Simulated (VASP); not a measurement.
Data:

```
Li2S
1.0
    0.00000     2.82722     2.82722
    2.82722     0.00000     2.82722
    2.82722     2.82722     0.00000
Li S
2 1
Cartesian
  1.41361   1.41361   1.41361
  4.24083   4.24083   4.24083
  0.00000   0.00000   0.00000
```

Method: PBEsol GGA, VASP's PBE PAW potentials (set 64) (plane waves; VASP 6.6.1). Run with 520 eV cut-off, 7×7×7 Γ-centred mesh, Gaussian smearing of 0.010 eV, potentials Li_sv S.

Give the electronic dielectric tensor ε∞ (DFPT, local fields included).

```
3.98  0.00  0.00
0.00  3.98  0.00
0.00  0.00  3.98
```

Give the Born effective charges.

```tsv
atom	Z*xx	Z*yy	Z*zz	mean
Li1	0.93	0.93	0.93	0.93
Li2	0.93	0.93	0.93	0.93
S3	-1.87	-1.87	-1.87	-1.87
```

The compound is Li2S in the antifluorite structure. It was relaxed first.
